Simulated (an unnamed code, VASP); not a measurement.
# MoS2 in two plane-wave programs, part 2 of 2

One calculation is typed for both programs; each brings its own data sets. How far apart do they land? Of the first pair: The structure shown is the start of the unnamed-code relaxation below; VASP solves that cell, so the two are compared at the walk's first step.

VASP 6.6.1 and the unnamed code.

So far: The starting structure; the unnamed code: relaxation, r2SCAN with D3(BJ); VASP: single point, r2SCAN with D3(BJ), start cell, pair 1.

**3. VASP: single point, r2SCAN with D3(BJ), start cell, pair 1 (continued)**

Level of this step: r2SCAN with D3(BJ), no spin polarisation; plane waves and PAW (S, Mo_sv) (VASP).

Numbers of over 12 decimals in the logs are rounded to 6 here.

From OUTCAR (step 3):

```text
ion  position               nearest neighbor table
   1  0.333  0.667  0.000-   5 2.46   5 2.46   5 2.46
   2  0.333  0.667  0.253-   5 2.46   5 2.46   5 2.46
   3  0.000  0.000  0.500-   6 2.46   6 2.46   6 2.46
   4  0.000  0.000  0.753-   6 2.46   6 2.46   6 2.46
   5  0.000  0.000  0.126-   2 2.46   2 2.46   1 2.46   1 2.46   2 2.46   1 2.46
   6  0.333  0.667  0.626-   4 2.46   4 2.46   3 2.46   3 2.46   4 2.46   3 2.46

  LATTYP: Found a hexagonal cell.
 ALAT       =     3.3000000000
 C/A-ratio  =     3.7424242424

 Subroutine GETGRP returns: Found 24 space group operations
 (whereof  6 operations were pure point group operations)

The static configuration has the point symmetry C_3v.
 The point group associated with its full space group is D_6h.

 Found     20 irreducible k-points:

   k-points           NKPTS =     20   k-points in BZ     NKDIM =     20   number of bands    NBANDS=     32

   dimension x,y,z NGX =    24 NGY =   24 NGZ =   84
   dimension x,y,z NGXF=    48 NGYF=   48 NGZF=  168

   ENCUT  =  440.0 eV  32.34 Ry    5.69 a.u.   5.64  5.64 21.12*2*pi/ulx,y,z

   NELECT =      52.0000    total number of electrons

 k-points in reciprocal lattice and weights: Automatic mesh
   0.00000000  0.00000000  0.00000000       0.008
   0.12500000  0.00000000  0.00000000       0.047
   0.25000000  0.00000000  0.00000000       0.047
   0.37500000 -0.00000000  0.00000000       0.047
   0.50000000  0.00000000  0.00000000       0.023
   0.12500000  0.12500000  0.00000000       0.047
   0.25000000  0.12500000  0.00000000       0.094
   0.37500000  0.12500000  0.00000000       0.094
   0.25000000  0.25000000  0.00000000       0.047
[...]
0.25000000  0.25000000  0.50000000       0.047
   0.37500000  0.25000000  0.50000000       0.047

 average (electrostatic) potential at core
       1 -88.4293       2 -88.4293       3 -88.4293       4 -88.4293       5 -81.2572
       6 -81.2572

 E-fermi :   6.8952

 k-point     1 :       0.0000    0.0000    0.0000
  band No.  band energies     occupation
    ...
     22       4.0225      2.00000
     23       4.0225      2.00000
     24       5.3664      2.00000
     25       5.6145      2.00000
     26       6.5088      2.00000
     27       8.3269      0.00000
     28       8.3269      0.00000
     29       8.3549      0.00000
     30       8.3549      0.00000
     31       8.4871      0.00000
    ...

 k-point     2 :       0.1250    0.0000    0.0000
  band No.  band energies     occupation
    ...
     22       3.7229      2.00000
     23       4.2677      2.00000
     24       5.3637      2.00000
     25       5.5520      2.00000
     26       6.0136      2.00000
     27       8.1491      0.00000
     28       8.1687      0.00000
     29       8.2536      0.00000
     30       8.3349      0.00000
     31       8.4606      0.00000
    ...

 k-point     3 :       0.2500    0.0000    0.0000
  band No.  band energies     occupation
    ...
     22       3.7010      2.00000
     23       4.1485      2.00000
     24       4.8285      2.00000
     25       5.0688      2.00000
     26       5.1918      2.00000
     27       7.7209      0.00000
     28       7.8582      0.00000
     29       8.0617      0.00000
     30       8.3816      0.00000
     31       8.4406      0.00000
    ...

 Edisp (eV)   -1.10580

  Total      -8.98791    -8.98791    -5.29985     0.00000     0.00000     0.00000
  in kB    -123.63572  -123.63574   -72.90358     0.00000     0.00000     0.00000
  external pressure =     -106.73 kB  Pullay stress =        0.00 kB

  energy-cutoff  :      440.00
  volume of cell :      116.47
      direct lattice vectors                 reciprocal lattice vectors
     3.300000000  0.000000000  0.000000000     0.303030303  0.174954617  0.000000000
    -1.650000000  2.857884000  0.000000000     0.000000000  0.349909234  0.000000000
     0.000000000  0.000000000 12.350000000     0.000000000  0.000000000  0.080971660

 POSITION                                       TOTAL-FORCE (eV/Angst)
 -----------------------------------------------------------------------------------
     -0.00000      1.90526      0.00000         0.000000     -0.000000      0.818215
     -0.00000      1.90526      3.12000        -0.000000     -0.000000     -0.818215
      0.00000      0.00000      6.17500         0.000000      0.000000      0.818215
      0.00000      0.00000      9.29500         0.000000      0.000000     -0.818215
      0.00000      0.00000      1.56000         0.000000     -0.000000     -0.000000
     -0.00000      1.90526      7.73500        -0.000000      0.000000      0.000000
 -----------------------------------------------------------------------------------
    total drift:                                0.000000     -0.000000     -0.000061

  FREE ENERGIE OF THE ION-ELECTRON SYSTEM (eV)
  ---------------------------------------------------
  free  energy   TOTEN  =       -90.8702700971 eV

  energy  without entropy=      -90.8702700971  energy(sigma->0) =      -90.87027010

 total charge
# of ion       s       p       d       tot
------------------------------------------
    1        1.354   2.332   0.000   3.686
    2        1.354   2.332   0.000   3.686
    3        1.354   2.332   0.000   3.686
    4        1.354   2.332   0.000   3.686
    5        2.263   6.185   3.789  12.238
    6        2.263   6.185   3.789  12.238
--------------------------------------------------
tot          9.942  21.698   7.578  39.219

[... 3 further parts left out ...]
```

This run has no spin polarisation, so a moment on Mo, if there is one, isn't seen.

**4. Differences**

Known differences besides the potentials themselves: VASP keeps PBE cores, the unnamed code makes them for the functional; fixed occupations in the unnamed code, narrow Gaussian smearing in VASP; the cutoff is 500 eV in the unnamed code and 440 eV in VASP. Total energies have different zeros and are not compared.

Forces (eV/Å; atoms numbered as in POSCAR):

```tsv
atom	unnamed code x, y, z	VASP x, y, z
S1	0.000, 0.000, 0.819	0.000, 0.000, 0.818
S2	0.000, 0.000, -0.819	0.000, 0.000, -0.818
S3	0.000, 0.000, 0.819	0.000, 0.000, 0.818
S4	0.000, 0.000, -0.819	0.000, 0.000, -0.818
Mo5	0.000, 0.000, 0.000	0.000, 0.000, 0.000
Mo6	0.000, 0.000, 0.000	0.000, 0.000, 0.000
```

The forces differ by 0.4 meV/Å r.m.s., which is 0.1 % of the r.m.s. force of 0.386 eV/Å (both taken over all components). VASP's last cycles still show a density residual of 3e-03, so its state may not be settled.

**5. The unnamed code: relaxation, r2SCAN with D3(BJ)**

This run makes the geometry at which the two programs are then compared. The cell compared in this pair holds 114.73 Å³, against 116.47 Å³ for the pair before.

The structure compared here is the end of the unnamed-code relaxation.

This is the run of step 2 again, met here at its other cell.

**6. VASP: single point, r2SCAN with D3(BJ), cell relaxed in part, pair 2**

The same cell, functional and mesh now go to VASP, with its own data sets.

The input, INCAR:

```
SYSTEM = MoS2
PREC = Accurate
ENCUT = 550
EDIFF = 1E-06
NELM = 120
ISMEAR = 0
SIGMA = 0.01
LREAL = .FALSE.
ALGO = Normal
METAGGA = R2SCAN
IVDW = 12
VDW_S6 = 1
VDW_S8 = 0.78981345
VDW_A1 = 0.49484001
VDW_A2 = 5.73083694
LASPH = .TRUE.
NBANDS = 32
LORBIT = 11
LWAVE = .FALSE.
LCHARG = .FALSE.
ISIF = 2
GGA_COMPAT = .FALSE.
EFERMI = MIDGAP
LMIXTAU = .TRUE.
KPAR = 2
```

The input, POSCAR:

```
MoS2
1.0
    3.3000000000      0.0000000000      0.0000000000
   -1.6500000000      2.8578838325      0.0000000000
    0.0000000000      0.0000000000     12.1646523928
S Mo
4 2
Direct
    0.3333333333      0.6666666667      0.0018193447
    0.3333333333      0.6666666667      0.2508122343
    0.0000000000      0.0000000000      0.5018193447
    0.0000000000      0.0000000000      0.7508122343
    0.0000000000      0.0000000000      0.1263157895
    0.3333333333      0.6666666667      0.6263157895
```

The input, KPOINTS:

```
Automatic mesh
0
Gamma
8 8 2
0 0 0
```

Potentials, in the order of the species: S and Mo_sv (PBE family, release 64).

The run is started by

```bash
mpirun -np 2 vasp_std
```

Output:

```text
[banner, memory and clock lines left out]
running    2 mpi-ranks, on    1 nodes
[...]
[... a notice as in an earlier step ...]

 LDA part: xc-table for (None), standard interpolation
 POSCAR, INCAR and KPOINTS ok, starting setup
[...]
entering main loop
       N       E                     dE             d eps       ncg     rms          rms(c)
DAV:   1     0.402786756826E+03    0.40279E+03   -0.30950E+04  1440   0.163E+03
DAV:   2    -0.816790371406E+02   -0.48447E+03   -0.47203E+03  1552   0.402E+02
DAV:   3    -0.108930055023E+03   -0.27251E+02   -0.26878E+02  1704   0.813E+01
DAV:   4    -0.109497508396E+03   -0.56745E+00   -0.56642E+00  1568   0.116E+01
[...]
DAV:  34    -0.898245785571E+02    0.34787E-05   -0.47199E-06  1256   0.165E-02    0.579E-03
DAV:  35    -0.898245803782E+02   -0.18211E-05   -0.34434E-07   792   0.420E-03    0.535E-03
DAV:  36    -0.898245806690E+02   -0.29072E-06   -0.52698E-07   728   0.481E-03
   1 F= -.90947598E+02 E0= -.90947598E+02  d E =0.000000E+00
```

Parts of OUTCAR (step 6):

```text
 Edisp (eV)   -1.12302

  Total      -7.43078    -7.43078    -0.01465     0.00000    -0.00000    -0.00000
  in kB    -103.77362  -103.77362    -0.20463     0.00000    -0.00000    -0.00000
  external pressure =      -69.25 kB  Pullay stress =        0.00 kB

 POSITION                                       TOTAL-FORCE (eV/Angst)
 -----------------------------------------------------------------------------------
     -0.00000      1.90526      0.02213        -0.000000      0.000000     -0.002445
     -0.00000      1.90526      3.05104        -0.000000      0.000000      0.002445
      0.00000      0.00000      6.10446         0.000000      0.000000     -0.002445
      0.00000      0.00000      9.13337         0.000000      0.000000      0.002445
      0.00000      0.00000      1.53659         0.000000     -0.000000     -0.000000
     -0.00000      1.90526      7.61891        -0.000000      0.000000      0.000000
 -----------------------------------------------------------------------------------
    total drift:                                0.000000     -0.000000     -0.000022

  FREE ENERGIE OF THE ION-ELECTRON SYSTEM (eV)
  ---------------------------------------------------
  free  energy   TOTEN  =       -90.9475975531 eV

  energy  without entropy=      -90.9475975531  energy(sigma->0) =      -90.94759755

[... 1 part as in an earlier step ...]

[... 2 further parts left out ...]
[key lines of the parts left out:]
E-fermi :   7.1065
```

The run ends at a pressure of -6.93 GPa, with forces up to 0.0024 eV/Å.

**7. Side by side**

What differs besides the data sets and the points named for the pairs above, as far as they apply: the cutoff is 500 eV in the unnamed code and 550 eV in VASP; the unnamed code's pressure holds a Pulay correction, VASP's none. Total energies have different zeros and are not compared.

The two programs side by side:

```tsv
quantity	unnamed code	VASP	difference
pressure (GPa)	-6.96	-6.93	-0.03
gap on the k mesh (eV)	0.483	0.501	-0.018
```

A gap on the mesh is an upper bound, since the band edges may lie between its points.

**8. Outcome**

| Item | Value |
| --- | --- |
| r.m.s. force difference (single point, r2SCAN with D3(BJ), start cell, pair 1) | 0.11 % of the r.m.s. force |
| difference in gap on the k mesh (single point, r2SCAN with D3(BJ), cell relaxed in part, pair 2) | -0.018 eV |

In words: The difference in gap on the k mesh is -0.018 eV (single point, r2SCAN with D3(BJ), cell relaxed in part, pair 2), within the 0.08 eV picked in this series as the mark of a large difference. How closely two codes agree says nothing of how well the functional describes the real material.

[Lines on the potential files, build, host, timing and source positions are cut from VASP's logs without a mark.]

[Logs are printed without paths, hosts, clocks, repeated set-up lines and the standing remarks that a program may print on its own settings, such as how far it seeks lower states.]

[Hosts, paths, dates, database ids (printed as entryN), source tags and the programs' standing remarks are cut or masked in the printed files.]

[VASP runs that did not converge can be left out without a line of their own.]
